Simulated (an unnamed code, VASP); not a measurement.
# Ta2NOF (Ta2NOF MXene monolayer) in two plane-wave programs, part 2 of 2

Wanted: the spread between two codes on one cell, functional and k mesh. The structure shown is the start of the unnamed-code relaxation below; VASP solves that cell, so the two are compared at the walk's first step.

VASP 6.6.1 and the unnamed code.

So far: Starting point; the unnamed code: relaxation, LDA.

## (3) VASP: single point, LDA, start cell

Level of this step: LDA; plane waves and PAW (F, Ta_pv, N, O) (VASP).

The same cell, functional (in two slightly different forms), mesh and smearing now go to VASP, with its own data sets.

Lines of VASP's logs that name or quote its potential files are left out.

Input file INCAR:

```
SYSTEM = Ta2NOF
PREC = Accurate
ENCUT = 520
EDIFF = 1E-06
NELM = 120
ISMEAR = -1
SIGMA = 0.05
LREAL = .FALSE.
ALGO = Normal
GGA = PW92
NBANDS = 26
LASPH = .TRUE.
LORBIT = 11
LWAVE = .FALSE.
LCHARG = .FALSE.
ISIF = 2
LDIPOL = .TRUE.
IDIPOL = 3
DIPOL = 0.5 0.5 0.499
LVHAR = .TRUE.
GGA_COMPAT = .FALSE.
NELMDL = -8
KPAR = 2
```

Input file POSCAR:

```
Ta2NOF
1.0
    3.1545800000      0.0000000000      0.0000000000
   -1.5772900000      2.7319460000      0.0000000000
    0.0000000000      0.0000000000     40.5509640000
F Ta N O
1 2 1 1
Direct
    0.3333334553      0.6666669107      0.4414198390
    0.6666667886      0.3333335774      0.4671999166
    0.3333334553      0.6666669107      0.5285899738
    0.0000001220      0.0000002440      0.4978949452
    0.6666667886      0.3333335774      0.5585801610
```

Input file KPOINTS:

```
Automatic mesh
0
Gamma
12 12 1
0 0 0
```

Potentials, in the order of the species: F, Ta_pv, N and O (LDA family, release 64).

On the command line:

```sh
$ mpirun -np 2 vasp_std
```

Numbers of over 12 decimals in the logs are rounded to 6 here.

Log:

```text
[banner, memory and clock lines left out]
running    2 mpi-ranks, on    1 nodes
 distrk:  each k-point on    1 cores,    2 groups
 distr:  one band on    1 cores,    1 groups

 POSCAR found type information on POSCAR F TaN O
 POSCAR found :  4 types and       5 ions
|                                                                             |
|               ----> ADVICE to this user running VASP <----                  |
|                                                                             |
|     You enforced a specific xc type in the INCAR file but a different       |
|     [... a line on the potential file left out ...]
|     I HOPE YOU KNOW WHAT YOU ARE DOING!                                     |
|                                                                             |

 LDA part: xc-table for (Slater(with rela. corr.)+PW92), standard interpolation
 POSCAR, INCAR and KPOINTS ok, starting setup
 FFT: planning ... GRIDC
 FFT: planning ... GRID_SOFT
 FFT: planning ... GRID
 WAVECAR not read
 entering main loop
       N       E                     dE             d eps       ncg     rms          rms(c)
DAV:   1     0.359406159540E+03    0.35941E+03   -0.19295E+04  1244   0.119E+03
DAV:   2    -0.882311589806E+01   -0.36823E+03   -0.36122E+03  1380   0.295E+02
DAV:   3    -0.562408796071E+02   -0.47418E+02   -0.47036E+02  1254   0.107E+02
DAV:   4    -0.574737596391E+02   -0.12329E+01   -0.12134E+01  1310   0.176E+01
DAV:   5    -0.575030378143E+02   -0.29278E-01   -0.29153E-01  1318   0.244E+00
DAV:   6    -0.575038653188E+02   -0.82750E-03   -0.82400E-03  1352   0.410E-01
DAV:   7    -0.575038957065E+02   -0.30388E-04   -0.30291E-04  1320   0.723E-02
DAV:   8    -0.575038970125E+02   -0.13060E-05   -0.13056E-05  1184   0.149E-02    0.311E+01
DAV:   9    -0.525709516197E+02    0.49329E+01   -0.69639E+01  1214   0.477E+01    0.152E+01
DAV:  10    -0.583152007780E+02   -0.57442E+01   -0.11714E+02  1424   0.394E+01    0.128E+01
DAV:  11    -0.512801492119E+02    0.70351E+01   -0.78522E+01  1414   0.374E+01    0.667E+00
DAV:  12    -0.507430448327E+02    0.53710E+00   -0.13345E+01  1336   0.137E+01    0.330E+00
DAV:  13    -0.505113600434E+02    0.23168E+00   -0.83067E-01  1296   0.533E+00    0.163E+00
DAV:  14    -0.504570027564E+02    0.54357E-01   -0.52423E-01  1294   0.399E+00    0.798E-01
[...]
DAV:  22    -0.504424299979E+02   -0.54149E-04   -0.15724E-05  1064   0.187E-02    0.490E-03
DAV:  23    -0.504424941630E+02   -0.64165E-04   -0.18306E-05   932   0.131E-02    0.182E-03
DAV:  24    -0.504425024260E+02   -0.82630E-05   -0.30519E-06   984   0.554E-03    0.132E-03
DAV:  25    -0.504425122539E+02   -0.98279E-05   -0.99642E-07   786   0.321E-03    0.877E-04
DAV:  26    -0.504425168333E+02   -0.45793E-05   -0.48248E-07   800   0.234E-03    0.486E-04
DAV:  27    -0.504425199987E+02   -0.31654E-05   -0.25332E-07   698   0.128E-03    0.363E-04
DAV:  28    -0.504425219475E+02   -0.19488E-05   -0.24414E-07   748   0.132E-03    0.169E-04
DAV:  29    -0.504425223506E+02   -0.40316E-06   -0.17504E-08   590   0.541E-04
   1 F= -.50442522E+02 E0= -.50430770E+02  d E =-.235049E-01
```

From OUTCAR (step 3):

```text
ion  position               nearest neighbor table
   1  0.333  0.667  0.441-   2 2.10   2 2.10   2 2.10
   2  0.667  0.333  0.467-   1 2.10   1 2.10   1 2.10   4 2.21   4 2.21   4 2.21   3 3.08   3 3.08
                             3 3.08
   3  0.333  0.667  0.529-   5 2.19   5 2.19   5 2.19   4 2.21   4 2.21   4 2.21   2 3.08   2 3.08
                             2 3.08
   4  0.000  0.000  0.498-   2 2.21   3 2.21   3 2.21   2 2.21   3 2.21   2 2.21
   5  0.667  0.333  0.559-   3 2.19   3 2.19   3 2.19

  LATTYP: Found a hexagonal cell.
 ALAT       =     3.1545800000
 C/A-ratio  =    12.8546316784

 Subroutine GETGRP returns: Found  6 space group operations
 (whereof  6 operations were pure point group operations)

The static configuration has the point symmetry C_3v.

 Found     19 irreducible k-points:

   k-points           NKPTS =     19   k-points in BZ     NKDIM =     19   number of bands    NBANDS=     26

   dimension x,y,z NGX =    24 NGY =   24 NGZ =  320
   dimension x,y,z NGXF=    48 NGYF=   48 NGZF=  640

   ENCUT  =  520.0 eV  38.22 Ry    6.18 a.u.   5.87  5.87 75.40*2*pi/ulx,y,z

   NELECT =      40.0000    total number of electrons

 k-points in reciprocal lattice and weights: Automatic mesh
   0.00000000  0.00000000  0.00000000       0.007
   0.08333333 -0.00000000  0.00000000       0.042
   0.16666667 -0.00000000  0.00000000       0.042
   0.25000000 -0.00000000  0.00000000       0.042
   0.33333333 -0.00000000  0.00000000       0.042
   0.41666667 -0.00000000  0.00000000       0.042
   0.50000000 -0.00000000  0.00000000       0.021
   0.08333333  0.08333333  0.00000000       0.042
   0.16666667  0.08333333  0.00000000       0.083
[...]
0.33333333  0.25000000  0.00000000       0.083
   0.33333333  0.33333333  0.00000000       0.014

 dipolmoment           0.000000      0.000000      0.161299 electrons x Angstroem

 average (electrostatic) potential at core
       1 -86.5205       2 -47.4880       3 -47.7191       4 -73.2171       5 -79.8354

 E-fermi :  -2.4637

 k-point     1 :       0.0000    0.0000    0.0000
  band No.  band energies     occupation
    ...
     18      -6.6362      2.00000
     19      -3.9528      2.00000
     20      -3.9528      2.00000
     21      -3.5874      2.00000
     22      -2.5582      1.73729
     23      -1.7929      0.00000
     24      -1.7929      0.00000
     25      -1.4089      0.00000
     26      -0.6729      0.00000

 k-point     2 :       0.0833   -0.0000    0.0000
  band No.  band energies     occupation
    ...
     18      -6.7048      2.00000
     19      -4.0925      2.00000
     20      -3.7463      2.00000
     21      -3.4647      2.00000
     22      -2.5447      1.66950
     23      -1.6952      0.00000
     24      -1.6824      0.00000
     25      -1.2776      0.00000
     26      -0.7090      0.00000

 k-point     3 :       0.1667   -0.0000    0.0000
  band No.  band energies     occupation
    ...
     17      -6.9392      2.00000
     18      -6.6908      2.00000
     19      -4.5227      2.00000
     20      -3.2445      2.00000
     21      -3.1662      2.00000
     22      -2.3617      0.22993
     23      -1.5934      0.00000
     24      -1.3550      0.00000
     25      -1.0863      0.00000
     26      -0.2538      0.00000

  Total       -3.9297598     -3.9297586     -8.7332018      0.0000000      0.0000000      0.0000000
  in kB      -18.0161399    -18.0161344    -40.0377107      0.0000000      0.0000000      0.0000000
  external PRESSURE =     -25.3566617 kB  Pullay stress =       0.0000000 kB

  energy-cutoff  :      520.00
  volume of cell :      349.47
      direct lattice vectors                 reciprocal lattice vectors
     3.154580000  0.000000000  0.000000000     0.316999410  0.183019723  0.000000000
    -1.577290000  2.731946000  0.000000000     0.000000000  0.366039446  0.000000000
     0.000000000  0.000000000 40.550964000     0.000000000  0.000000000  0.024660326

 POSITION                                       TOTAL-FORCE (eV/Angst)
 -----------------------------------------------------------------------------------
     -0.00000      1.82130     17.90000        -0.000000     -0.000000     -3.079178
      1.57729      0.91065     18.94541         0.000000      0.000000      6.587179
     -0.00000      1.82130     21.43483         0.000000     -0.000000     -0.081761
      0.00000      0.00000     20.19012         0.000000      0.000000     -0.417852
      1.57729      0.91065     22.65096        -0.000000      0.000000     -3.008388
 -----------------------------------------------------------------------------------
    total drift:                                0.000001     -0.002602     -0.000054

  FREE ENERGIE OF THE ION-ELECTRON SYSTEM (eV)
  ---------------------------------------------------
  free  energy   TOTEN  =       -50.4425223506 eV

  energy  without entropy=      -50.4190174671  energy(sigma->0) =      -50.43076991

 vacuum level on the upper side and lower side of the slab         3.617         0.230

 total charge
# of ion       s       p       d       tot
------------------------------------------
    1        1.735   4.385   0.000   6.120
    2        0.250   6.169   2.528   8.946
    3        0.270   6.203   2.258   8.731
    4        1.215   2.480   0.000   3.695
    5        1.560   3.354   0.000   4.914
--------------------------------------------------
tot          5.030  22.590   4.786  32.405

[... 3 further parts left out ...]
```

## (4) Side by side

Known differences besides the potentials themselves: the unnamed code cuts the interaction across the vacuum, VASP repeats the sheet with a dipole correction (LDIPOL); the data sets hold 44 valence electrons in the unnamed code (on its default PAW (the set named soft_2) files) and 40 in VASP; the cutoff is 420 eV in the unnamed code and 520 eV in VASP; VASP's log shows a relativistic correction to its local exchange, the unnamed code's none. Total energies have different zeros and are not compared.

Forces (eV/Å; atoms numbered as in POSCAR):

| atom | unnamed code x, y, z | VASP x, y, z |
| --- | --- | --- |
| F1 | 0.000, 0.000, -2.996 | 0.000, 0.000, -3.079 |
| Ta2 | 0.000, 0.000, 6.559 | 0.000, 0.000, 6.587 |
| Ta3 | 0.000, 0.000, -0.099 | 0.000, 0.000, -0.082 |
| N4 | 0.000, 0.000, -0.402 | 0.000, 0.000, -0.418 |
| O5 | 0.000, 0.000, -3.063 | 0.000, 0.000, -3.008 |

The forces differ by 27 meV/Å r.m.s., which is 1.4 % of the r.m.s. force of 2.035 eV/Å (both taken over all components). Where the cell holds vacuum, a pressure given here is an average over it and none of the material.

## (5) Results

```json
{"r.m.s. force difference (single point, LDA, start cell)": "1.4 % of the r.m.s. force"}
```

The r.m.s. force difference is 1.4 % of the r.m.s. force (single point, LDA, start cell), within the 3 % picked in this series as the mark of a large difference. The data sets hold unlike numbers of valence electrons (44 in the unnamed code and 40 in VASP), so part of the differences may come from the potentials. How closely two codes agree says nothing of how well the functional describes the real material.

[Lines on the potential files, build, host, timing and source positions are cut from VASP's logs without a mark.]

[Logs are printed without paths, hosts, clocks, repeated set-up lines and the standing remarks that a program may print on its own settings, such as how far it seeks lower states.]

[Hosts, paths, dates, database ids (printed as entryN), source tags and the programs' standing remarks are cut or masked in the printed files.]

[VASP runs that did not converge can be left out without a line of their own.]
